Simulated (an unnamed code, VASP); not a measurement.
# Cross-check of Sb2Se3 (Sb2Se3 quintuple layer monolayer) between VASP and the unnamed code, part 2 of 2

Wanted: the spread between two codes on one cell, functional and k mesh. Of the first pair: The structure shown is the start of the unnamed-code relaxation below; VASP solves that cell, so the two are compared at the walk's first step.

VASP 6.6.1 and the unnamed code.

So far: Set-up; the unnamed code: relaxation, PBE with D3(BJ); VASP: single point, PBE with D3(BJ), start cell, pair 1.

### 3. VASP: single point, PBE with D3(BJ), start cell, pair 1 (continued)

Level of this step: PBE with D3(BJ); plane waves and PAW (Se, Sb) (VASP).

Numbers of over 12 decimals in the logs are rounded to 6 here.

OUTCAR, selected parts (step 3):

```text
ion  position               nearest neighbor table
   1  0.333  0.667  0.421-   4 2.87   4 2.87   4 2.87
   2  0.000  0.000  0.500-   5 3.05   4 3.05   4 3.05   5 3.05   4 3.05   5 3.05
   3  0.667  0.333  0.579-   5 2.87   5 2.87   5 2.87
   4  0.667  0.333  0.457-   1 2.87   1 2.87   1 2.87   2 3.05   2 3.05   2 3.05
   5  0.333  0.667  0.543-   3 2.87   3 2.87   3 2.87   2 3.05   2 3.05   2 3.05

  LATTYP: Found a hexagonal cell.
 ALAT       =     4.0700000000
 C/A-ratio  =    11.1547911548

 Subroutine GETGRP returns: Found 12 space group operations
 (whereof 12 operations were pure point group operations)

The static configuration has the point symmetry D_3d.

 Found     19 irreducible k-points:

   k-points           NKPTS =     19   k-points in BZ     NKDIM =     19   number of bands    NBANDS=     20

   dimension x,y,z NGX =    28 NGY =   28 NGZ =  300
   dimension x,y,z NGXF=    56 NGYF=   56 NGZF=  600

   ENCUT  =  400.0 eV  29.40 Ry    5.42 a.u.   6.64  6.64 74.04*2*pi/ulx,y,z

   NELECT =      28.0000    total number of electrons

 k-points in reciprocal lattice and weights: Automatic mesh
   0.00000000  0.00000000  0.00000000       0.007
   0.08333333  0.00000000  0.00000000       0.042
   0.16666667  0.00000000  0.00000000       0.042
   0.25000000  0.00000000  0.00000000       0.042
   0.33333333  0.00000000  0.00000000       0.042
   0.41666667  0.00000000  0.00000000       0.042
   0.50000000  0.00000000  0.00000000       0.021
   0.08333333  0.08333333  0.00000000       0.042
   0.16666667  0.08333333  0.00000000       0.083
[...]
0.33333333  0.25000000  0.00000000       0.083
   0.33333333  0.33333333  0.00000000       0.014

 dipolmoment           0.000000      0.000000     -0.000000 electrons x Angstroem

 average (electrostatic) potential at core
       1 -61.3458       2 -61.2460       3 -61.3458       4 -96.5935       5 -96.5935

 E-fermi :  -2.9855

 k-point     1 :       0.0000    0.0000    0.0000
  band No.  band energies     occupation
    ...
     10      -4.6572      2.00000
     11      -4.4681      2.00000
     12      -4.3254      2.00000
     13      -4.3254      2.00000
     14      -3.6516      2.00000
     15      -2.6862      0.00501
     16      -1.7896      0.00000
     17      -1.7896      0.00000
     18      -0.9817      0.00000
     19      -0.8421      0.00000
    ...

 k-point     2 :       0.0833    0.0000    0.0000
  band No.  band energies     occupation
    ...
     10      -4.8302      2.00000
     11      -4.7428      2.00000
     12      -4.2819      2.00000
     13      -4.0004      2.00000
     14      -3.4154      1.99963
     15      -2.3217      0.00000
     16      -1.9103      0.00000
     17      -1.6924      0.00000
     18      -1.0296      0.00000
     19      -0.7450      0.00000
    ...

 k-point     3 :       0.1667    0.0000    0.0000
  band No.  band energies     occupation
    ...
     10      -5.1772      2.00000
     11      -4.9826      2.00000
     12      -4.2787      2.00000
     13      -3.8684      2.00000
     14      -3.5686      1.99998
     15      -2.0833      0.00000
     16      -1.4926      0.00000
     17      -1.4642      0.00000
     18      -0.8800      0.00000
     19      -0.4980      0.00000
    ...

 Edisp (eV)   -1.54668

  Total      -3.30279    -3.30279    -4.45471    -0.00000    -0.00000     0.00000
  in kB      -8.12486    -8.12486   -10.95859    -0.00000    -0.00000     0.00000
  external pressure =       -9.07 kB  Pullay stress =        0.00 kB

  energy-cutoff  :      400.00
  volume of cell :      651.29
      direct lattice vectors                 reciprocal lattice vectors
     4.070000000  0.000000000  0.000000000     0.245700246  0.141855119  0.000000000
    -2.035000000  3.524723000  0.000000000     0.000000000  0.283710238  0.000000000
     0.000000000  0.000000000 45.400000000     0.000000000  0.000000000  0.022026432

 POSITION                                       TOTAL-FORCE (eV/Angst)
 -----------------------------------------------------------------------------------
      0.00000      2.34982     19.10000        -0.000000      0.000000      0.784659
      0.00000      0.00000     22.70000         0.000000      0.000000      0.000000
      2.03500      1.17491     26.30000         0.000000      0.000000     -0.784659
      2.03500      1.17491     20.75000        -0.000000      0.000000     -0.312192
      0.00000      2.34982     24.65000         0.000000     -0.000000      0.312192
 -----------------------------------------------------------------------------------
    total drift:                               -0.000000     -0.000511     -0.000000

  FREE ENERGIE OF THE ION-ELECTRON SYSTEM (eV)
  ---------------------------------------------------
  free  energy   TOTEN  =       -21.5501481566 eV

  energy  without entropy=      -21.5501174600  energy(sigma->0) =      -21.55013281

 vacuum level on the upper side and lower side of the slab         2.120         2.120

 total charge
# of ion       s       p       d       tot
------------------------------------------
    1        1.488   2.228   0.019   3.736
    2        1.478   2.274   0.024   3.776
    3        1.488   2.228   0.019   3.736
    4        1.319   0.874   0.051   2.244
    5        1.319   0.874   0.051   2.244
--------------------------------------------------
tot          7.093   8.479   0.164  15.736

[... 3 further parts left out ...]
```

### 4. Side by side

Known differences besides the potentials themselves: the unnamed code cuts the interaction across the vacuum, VASP repeats the sheet with a dipole correction (LDIPOL); the data sets hold 78 valence electrons in the unnamed code (on its default PAW (the set named soft_2) files) and 28 in VASP; the cutoff is 420 eV in the unnamed code and 400 eV in VASP. Total energies have different zeros and are not compared.

Forces (eV/Å; atoms numbered as in POSCAR):

```csv
atom,"unnamed code x, y, z","VASP x, y, z"
Se1,"0.000, 0.000, 0.789","0.000, 0.000, 0.785"
Se2,"0.000, 0.000, 0.000","0.000, 0.000, 0.000"
Se3,"0.000, 0.000, -0.789","0.000, 0.000, -0.785"
Sb4,"0.000, 0.000, -0.330","0.000, 0.000, -0.312"
Sb5,"0.000, 0.000, 0.330","0.000, 0.000, 0.312"
```

The forces differ by 6.8 meV/Å r.m.s., which is 2.2 % of the r.m.s. force of 0.308 eV/Å (both taken over all components). Where the cell holds vacuum, a pressure given here is an average over it and none of the material.

### 5. The unnamed code: relaxation, PBE with D3(BJ)

This run makes the geometry at which the two programs are then compared.

The structure compared here is the end of the unnamed-code relaxation.

This is the run of step 2 again, met here at its other cell.

### 6. VASP: single point, PBE with D3(BJ), relaxed cell, pair 2

The same cell, functional, mesh and smearing now go to VASP, with its own data sets.

The input, INCAR:

```
SYSTEM = Sb2Se3
PREC = Accurate
ENCUT = 400
EDIFF = 1E-06
NELM = 120
ISMEAR = -1
SIGMA = 0.05
LREAL = .FALSE.
ALGO = Normal
GGA = PE
IVDW = 12
NBANDS = 20
LORBIT = 11
LWAVE = .FALSE.
LCHARG = .FALSE.
ISIF = 2
LDIPOL = .TRUE.
IDIPOL = 3
DIPOL = 0.5 0.5 0.5
LVHAR = .TRUE.
LASPH = .TRUE.
GGA_COMPAT = .FALSE.
EFERMI = MIDGAP
NELMDL = -8
KPAR = 2
```

The input, POSCAR:

```
Sb2Se3
1.0
    4.0073937282      0.0000000000      0.0000000000
   -2.0036968641      3.4705047716      0.0000000000
    0.0000000000      0.0000000000     45.4000000022
Se Sb
3 2
Direct
    0.3333333332      0.6666666666      0.4240973294
    0.9999999999      0.9999999999      0.5000000000
    0.6666666666      0.3333333332      0.5759026706
    0.6666666666      0.3333333332      0.4585626924
    0.3333333332      0.6666666666      0.5414373076
```

The input, KPOINTS:

```
Automatic mesh
0
Gamma
12 12 1
0 0 0
```

The projector-augmented-wave data sets are Se and Sb (PBE family, release 64).

Command:

```bash
$ mpirun -np 2 vasp_std
```

Log:

```text
[... set-up lines as in an earlier step ...]
 entering main loop
       N       E                     dE             d eps       ncg     rms          rms(c)
DAV:   1     0.206041799397E+03    0.20604E+03   -0.69045E+03   776   0.756E+02
DAV:   2     0.133410421304E+02   -0.19270E+03   -0.18558E+03  1160   0.151E+02
DAV:   3    -0.192959172136E+02   -0.32637E+02   -0.32250E+02   952   0.730E+01
DAV:   4    -0.205675559582E+02   -0.12716E+01   -0.12593E+01   964   0.177E+01
[...]
DAV:  21    -0.200629469386E+02   -0.42540E-05   -0.74940E-08   536   0.975E-04    0.669E-04
DAV:  22    -0.200629491394E+02   -0.22007E-05   -0.54140E-08   524   0.790E-04    0.246E-04
DAV:  23    -0.200629496690E+02   -0.52957E-06   -0.96394E-09   460   0.398E-04
   1 F= -.21706718E+02 E0= -.21706653E+02  d E =-.129465E-03
```

From OUTCAR (step 6):

```text
 Edisp (eV)   -1.64377

  Total      -0.04866    -0.04866    -0.04370     0.00000    -0.00000     0.00000
  in kB      -0.12346    -0.12346    -0.11088     0.00000    -0.00000     0.00000
  external pressure =       -0.12 kB  Pullay stress =        0.00 kB

 POSITION                                       TOTAL-FORCE (eV/Angst)
 -----------------------------------------------------------------------------------
     -0.00000      2.31367     19.25402        -0.000000     -0.000000     -0.011469
      2.00370      3.47050     22.70000         0.000000     -0.000000      0.000000
      2.00370      1.15683     26.14598        -0.000000      0.000000      0.011469
      2.00370      1.15683     20.81875         0.000000     -0.000000      0.026321
     -0.00000      2.31367     24.58125         0.000000      0.000000     -0.026321
 -----------------------------------------------------------------------------------
    total drift:                                0.000000      0.000001     -0.000000

  FREE ENERGIE OF THE ION-ELECTRON SYSTEM (eV)
  ---------------------------------------------------
  free  energy   TOTEN  =       -21.7067177215 eV

  energy  without entropy=      -21.7065882561  energy(sigma->0) =      -21.70665299

[... 1 part as in an earlier step ...]

[... 2 further parts left out ...]
[key lines of the parts left out:]
E-fermi :  -2.8585
```

### 7. Differences

What differs besides the data sets and the points named for the pairs above, as far as they apply: the data sets hold 78 valence electrons in the unnamed code (on its default PAW (the set named soft_2) files) and 28 in VASP. Total energies have different zeros and are not compared.

The two programs side by side:

```csv
quantity,unnamed code,VASP,difference
gap on the k mesh (eV),0.614,0.599,+0.015
```

The largest component of a force difference here is 26 meV/Å. A gap on the mesh is an upper bound, since the band edges may lie between its points. Where the cell holds vacuum, a pressure given here is an average over it and none of the material.

### 8. Summary of results

```json
{"r.m.s. force difference (single point, PBE with D3(BJ), start cell, pair 1)": "2.2 % of the r.m.s. force", "difference in gap on the k mesh (single point, PBE with D3(BJ), relaxed cell, pair 2)": "0.015 eV", "r.m.s. force difference (single point, PBE with D3(BJ), relaxed cell, pair 2)": "11 meV/Å"}
```

The r.m.s. force difference is 11 meV/Å (single point, PBE with D3(BJ), relaxed cell, pair 2), within the 12 meV/Å picked in this series as the mark of a large difference. The data sets hold unlike numbers of valence electrons (78 in the unnamed code and 28 in VASP), so part of the differences may come from the potentials. How closely two codes agree says nothing of how well the functional describes the real material.

[Lines on the potential files, build, host, timing and source positions are cut from VASP's logs without a mark.]

[Logs are printed without paths, hosts, clocks, repeated set-up lines and the standing remarks that a program may print on its own settings, such as how far it seeks lower states.]

[Hosts, paths, dates, database ids (printed as entryN), source tags and the programs' standing remarks are cut or masked in the printed files.]

[VASP runs that did not converge can be left out without a line of their own.]
